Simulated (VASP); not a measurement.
# Rb2As (P4/mmm) in VASP: reference runs, part 2 of 2

VASP 6.6.1. The steps go on from the part before.

**8. Equation of state, PBE, 47.76 Å³/atom (volume scaled by 1.04)**

The input, INCAR:

```
PREC = Accurate
ENCUT = 520
EDIFF = 1E-7
ISMEAR = -1
SIGMA = 0.05
LREAL = False
LASPH = True
NELM = 60
ALGO = Normal
ISIF = 2
LWAVE = False
LCHARG = False
GGA = PE
NBANDS = 18
```

The input, KPOINTS:

```
Automatic mesh
0
Gamma
  7 7 4
```

The input, POSCAR:

```
Rb2As
1.0
    4.1737101640      0.0000000000      0.0000000000
    0.0000000000      4.1737101640      0.0000000000
    0.0000000000      0.0000000000      8.2256183045
Rb As
2 1
Direct
    0.5000000000      0.5000000000      0.7682100000
    0.5000000000      0.5000000000      0.2317900000
    0.0000000000      0.0000000000      0.0000000000
```

Potentials or basis: VASP PAW PBE potentials, release 64 (Rb_sv, As).

On the command line:

```
$ cat potpaw_PBE.64/Rb_sv/POTCAR potpaw_PBE.64/As/POTCAR > POTCAR
$ mpirun -np 1 vasp_std > vasp.out
```

OUTCAR:

```text
PREC = Accurate
   ENCUT = 520
   EDIFF = 1E-7
   ISMEAR = -1
   LREAL = False
   LASPH = True
   NELM = 60
   ISIF = 2
   GGA = PE

 Found     30 irreducible k-points:

 Following reciprocal coordinates:
            Coordinates               Weight
  0.000000  0.000000  0.000000      1.000000
  0.142857  0.000000  0.000000      4.000000
  0.285714  0.000000  0.000000      4.000000
  0.428571  0.000000  0.000000      4.000000
  0.142857  0.142857  0.000000      4.000000
  0.285714  0.142857  0.000000      8.000000
   k-points           NKPTS =     30   k-points in BZ     NKDIM =     30   number of bands    NBANDS=     18
   number of dos      NEDOS =    301   number of ions     NIONS =      3
   total plane-waves  NPLWV =  65536
   dimension x,y,z NGX =    32 NGY =   32 NGZ =   64
   dimension x,y,z NGXF=    64 NGYF=   64 NGZF=  128
   ions per type =               2   1
   NGX,Y,Z   is equivalent  to a cutoff of  12.75, 12.75, 12.93 a.u.
   NGXF,Y,Z  is equivalent  to a cutoff of  25.49, 25.49, 25.87 a.u.
 SYSTEM =  unknown system
   PREC   = accura    normal or accurate (medium, high low for compatibility)
   ISTART =      0    job   : 0-new  1-cont  2-samecut
   ICHARG =      2    charge: 1-file 2-atom 10-const
   ISPIN  =      1    spin polarized calculation?
   LNONCOLLINEAR =      F non collinear calculations
   LSORBIT =      F    spin-orbit coupling
   LASPH  =      T    aspherical Exc in radial PAW
   ENCUT  =  520.0 eV  38.22 Ry    6.18 a.u.   7.76  7.76 15.29*2*pi/ulx,y,z
   NELM   =     60;   NELMIN=  2; NELMDL= -5     # of ELM steps
   EDIFF  = 0.1E-06   stopping-criterion for ELM
   LREAL  =      F    real-space projection
   EDIFFG = 0.1E-05   stopping-criterion for IOM
   NSW    =      0    number of steps for IOM
   IBRION =     -1    ionic relax: 0-MD 1-quasi-New 2-CG
   NFREE  =      0    steps in history (QN), initial steepest desc. (CG)
   ISIF   =      2    stress and relaxation
   ISYM   =      2    0-nonsym 1-usesym 2-fastsym
   POTIM  = 0.5000    time-step for ionic-motion
   TEBEG  =    0.0;   TEEND  =   0.0 temperature during run
   PSTRESS=    0.0 pullay stress
   NELECT =      23.0000    total number of electrons
   NUPDOWN=      -1.0000    fix difference up-down
   EMIN   =  10.00;   EMAX   =-10.00  energy-range for DOS
   EFERMI =   0.00;   METHOD = LEGACY
   ISMEAR =    -1;   SIGMA  =   0.05  broadening in eV -4-tet -1-fermi 0-gaus
   EFERMI_NEDOS =   21; number of points for ismear=-14 and -15
   IALGO  =     38    algorithm
   IMIX   =      4    mixing-type and parameters
     AMIX     =   0.40;   BMIX     =  1.00
     AMIX_MAG =   1.60;   BMIX_MAG =  1.00
  volume/ion in A,a.u.               =      47.76       322.32
  Fermi-wavevector in a.u.,A,eV,Ry     =   0.889706  1.681300 10.770050  0.791576
  Thomas-Fermi vector in A             =   2.011301
   LORBIT       =      0    0 simple, 1 ext, 2 COOP (PROOUT), +10 PAW based schemes
   GGA     = PE    functional components
   LHFCALC =     F    Hartree Fock is set to
   AEXX    =    0.0000 exact exchange contribution
   IVDW    =     0    specifies the selected vdW correction
   LEPSILON=     F    determine dielectric tensor
   LRPA    =     F    only Hartree local field effects (RPA)
 non-spin polarized calculation
  energy-cutoff  :      520.00
  volume of cell :      143.29
 maximum number of plane-waves:      3878
 NGX is ok and might be reduce to    32
   NGX = 15   NGY = 15   NGZ = 31

 number of electron      22.9999999 magnetization

 Free energy of the ion-electron system (eV)
  ---------------------------------------------------
  ext. energy  EPLUGINS =         0.00000000
  ---------------------------------------------------
  free energy    TOTEN  =        -6.77627317 eV

  energy without entropy =       -6.74941567  energy(sigma->0) =       -6.76284442

 E-fermi :   0.8237     XC(G=0):  -6.8420

 val. band max:        0.8048799301   @ k =   0.2857   0.1429   0.0000
 cond. band min:       0.8237836494   @ k =   0.2857   0.1429   0.2500
 fundamental gap:      0.0189037193
 Fermi energy:         0.8237484547

 k-point     1 :       0.0000    0.0000    0.0000
  band No.  band energies     occupation
      1     -26.8659      2.00000
      2     -26.8386      2.00000
      3     -11.3888      2.00000
      4     -10.8814      2.00000
      5     -10.8356      2.00000
      6     -10.8356      2.00000
      7     -10.7861      2.00000
      8     -10.7861      2.00000
      9      -8.3739      2.00000
     10      -0.6551      2.00000
     11       0.2994      1.99994
     12       1.3093      0.00012
     13       1.3093      0.00012
     14       3.8933      0.00000
     15       3.9699      0.00000
     16       5.0022      0.00000
     17       5.0273      0.00000
     18       5.5952      0.00000

 k-point     2 :       0.1429    0.0000    0.0000
  band No.  band energies     occupation
      1     -26.8626      2.00000
      2     -26.8355      2.00000
      3     -11.3676      2.00000
      4     -10.9211      2.00000
      5     -10.8754      2.00000
      6     -10.8469      2.00000
      7     -10.8287      2.00000
      8     -10.7807      2.00000
      9      -8.3076      2.00000
     10      -0.4750      2.00000
     11       0.1639      2.00000
     12       1.0991      0.00809
     13       1.3290      0.00008
     14       4.0560      0.00000
     15       4.2101      0.00000
     16       4.7773      0.00000
     17       5.2319      0.00000
     18       5.3835      0.00000

 k-point     3 :       0.2857    0.0000    0.0000
  band No.  band energies     occupation
      1     -26.8553      2.00000
      2     -26.8285      2.00000
      3     -11.3190      2.00000
      4     -11.0989      2.00000
      5     -10.9793      2.00000
      6     -10.8615      2.00000
      7     -10.8131      2.00000
      8     -10.7686      2.00000
      9      -8.1690      2.00000
     10      -0.4355      2.00000
     11      -0.0330      2.00000
     12       1.3072      0.00013
     13       1.3681      0.00004
     14       3.7385      0.00000
     15       4.2583      0.00000
     16       4.5324      0.00000
     17       5.4977      0.00000
     18       5.5452      0.00000

 k-point     4 :       0.4286    0.0000    0.0000
  band No.  band energies     occupation
      1     -26.8493      2.00000
      2     -26.8230      2.00000
      3     -11.2783      2.00000
      4     -11.2310      2.00000
      5     -11.0814      2.00000
      6     -10.8505      2.00000
      7     -10.8005      2.00000
      8     -10.7587      2.00000
      9      -8.0651      2.00000
     10      -0.9039      2.00000
     11       0.3860      1.99968
     12       1.3935      0.00002
     13       1.8209      0.00000
     14       2.9493      0.00000
     15       3.7954      0.00000
     16       4.9015      0.00000
     17       5.4757      0.00000
     18       5.8760      0.00000

 k-point     5 :       0.1429    0.1429    0.0000
  band No.  band energies     occupation
      1     -26.8594      2.00000
      2     -26.8324      2.00000
      3     -11.3472      2.00000
      4     -10.9301      2.00000
      5     -10.8896      2.00000
      6     -10.8696      2.00000
      7     -10.8458      2.00000
      8     -10.8349      2.00000
      9      -8.2546      2.00000
     10      -0.3235      2.00000
     11       0.2132      1.99999
     12       0.7702      1.48986
     13       1.2583      0.00034
     14       4.1780      0.00000
     15       4.3900      0.00000
     16       4.8406      0.00000
     17       5.2558      0.00000
     18       5.7161      0.00000

 k-point     6 :       0.2857    0.1429    0.0000
  band No.  band energies     occupation
      1     -26.8521      2.00000
      2     -26.8255      2.00000
      3     -11.3004      2.00000
      4     -11.0837      2.00000
      5     -10.9708      2.00000
      6     -10.8816      2.00000
      7     -10.8560      2.00000
      8     -10.8254      2.00000
      9      -8.1433      2.00000
     10      -0.3031      2.00000
     11       0.0324      2.00000
     12       0.8049      1.18648
     13       1.3579      0.00005
     14       3.9146      0.00000
     15       4.5267      0.00000
     16       4.6078      0.00000
     17       5.6240      0.00000
     18       5.9931      0.00000

 [... further k-points ...]

------------------------ aborting loop because EDIFF is reached ----------------------------------------

  FORCE on cell =-STRESS in cart. coord.  units (eV):
  Direction    XX          YY          ZZ          XY          YZ          ZX
  --------------------------------------------------------------------------------------
  -------------------------------------------------------------------------------------
  Total        0.3009163      0.3009163      0.2123579      0.0000000     -0.0000000      0.0000000
  in kB        3.3646755      3.3646755      2.3744652      0.0000000     -0.0000000      0.0000000
  external PRESSURE =       3.0346054 kB  Pullay stress =       0.0000000 kB

 VOLUME and BASIS-vectors are now :
 -----------------------------------------------------------------------------
  energy-cutoff  :      520.00
  volume of cell :      143.29
      direct lattice vectors                 reciprocal lattice vectors
     4.173710164  0.000000000  0.000000000     0.239594979  0.000000000  0.000000000
     0.000000000  4.173710164  0.000000000     0.000000000  0.239594979  0.000000000
     0.000000000  0.000000000  8.225618304     0.000000000  0.000000000  0.121571408

 POSITION                                       TOTAL-FORCE (eV/Angst)
 -----------------------------------------------------------------------------------
      2.08686      2.08686      6.31900        -0.000000      0.000000      0.072022
      2.08686      2.08686      1.90662         0.000000     -0.000000     -0.072022
      0.00000      0.00000      0.00000         0.000000      0.000000     -0.000000
 -----------------------------------------------------------------------------------
    total drift:                                0.000000     -0.000000     -0.000000

  FREE ENERGIE OF THE ION-ELECTRON SYSTEM (eV)
  ---------------------------------------------------
  free  energy   TOTEN  =        -6.7762731704 eV

  energy  without entropy=       -6.7494156706  energy(sigma->0) =       -6.76284442
```

stdout:

```text
POSCAR found type information on POSCAR RbAs
 POSCAR found :  2 types and       3 ions
 scaLAPACK will be used
 LDA part: xc-table for (Slater+PW92), standard interpolation
 POSCAR, INCAR and KPOINTS ok, starting setup
 FFT: planning ... GRIDC
 FFT: planning ... GRID_SOFT
 FFT: planning ... GRID
 WAVECAR not read
 entering main loop
```

Wall time 2.3 min (1 thread of Intel Xeon Platinum 8175M at 2.50GHz (Skylake/Cascade Lake), shared host); peak memory 0.27 GiB.

Results:

```yaml
Free_energy: -6.7763 eV
Pressure: 0.3 GPa
Largest_force: 0.072 eV/Å
Band_gap_on_the_k_mesh: none (metal or under the smearing width)
```

**9. Equation of state, PBE, 48.68 Å³/atom (volume scaled by 1.06)**

The input, INCAR:

```
PREC = Accurate ; ENCUT = 520
EDIFF = 1E-7 ; ISMEAR = -1
SIGMA = 0.05 ; LREAL = False
LASPH = True ; NELM = 80
ALGO = Normal ; ISIF = 2
LWAVE = False ; LCHARG = False
GGA = PE ; NBANDS = 18
```

The input, KPOINTS:

```
regular mesh
0
Gamma
  7 7 4
```

The input, POSCAR:

```
Rb2As
1.0
    4.2002950220      0.0000000000      0.0000000000
    0.0000000000      4.2002950220      0.0000000000
    0.0000000000      0.0000000000      8.2780121904
Rb As
2 1
Direct
    0.5000000000      0.5000000000      0.7682100000
    0.5000000000      0.5000000000      0.2317900000
    0.0000000000      0.0000000000      0.0000000000
```

Potentials or basis: VASP PAW PBE potentials, release 64 (Rb_sv, As).

On the command line:

```
$ cat potpaw_PBE.64/Rb_sv/POTCAR potpaw_PBE.64/As/POTCAR > POTCAR
$ mpirun -np 1 vasp_std > vasp.out
```

Run time: 2.6 min. Hardware: 1 thread of Intel Xeon Platinum 8175M at 2.50GHz (Skylake/Cascade Lake), shared host; peak memory 0.27 GiB.

Results (log left out):

* Free energy: -6.7796 eV
* Pressure: 0.1 GPa
* Largest force: 0.115 eV/Å
* Band gap on the k mesh: none (metal or under the smearing width)

**10. Equation of state, PBE**

Potentials or basis: VASP PAW PBE potentials, release 64 (Rb_sv, As).

This step only gathers the single runs of the series.

Results:

```
Equilibrium volume                        : 49.07 Å³/atom (rough: see the caveat)
Bulk modulus at fixed shape and positions : 10.8 GPa (rough)
```

Energy against volume, from the lowest point:
| volume (Å³/atom) | energy (meV/atom) |
| --- | --- |
| 43.170 | 29.66 |
| 44.089 | 20.36 |
| 45.007 | 13.03 |
| 45.926 | 7.49 |
| 46.845 | 3.57 |
| 47.763 | 1.12 |
| 48.682 | 0.00 |

Caveat: the minimum lies near or beyond the end of the volumes run; the cell was scaled at fixed shape and fractional positions, which overstates the stiffness of a crystal with free parameters, most of all of layers and chains.

**11. The runs side by side**

```tsv
task	cell	gap on the mesh (eV)	pressure (GPa)	largest force (eV/Å)
single point	as given	none	0.8	0.03
single point	atoms moved at random, drawn with an rms of 0.05 Å	none	0.8	0.16
equation of state	as given	-	-	-
```

Alike in all rows: level PBE; potentials or basis VASP PAW PBE potentials, release 64 (Rb_sv, As); no spin polarisation; k mesh 7 × 7 × 4; cutoff (eV) 520; smearing fermi-dirac 0.05 eV.

Caveats: the minimum lies near or beyond the end of the volumes run (some runs); the cell was scaled at fixed shape and fractional positions, which overstates the stiffness of a crystal with free parameters, most of all of layers and chains (some runs).

Total energies depend on the potentials used, so only differences within one code and one set of settings carry meaning.
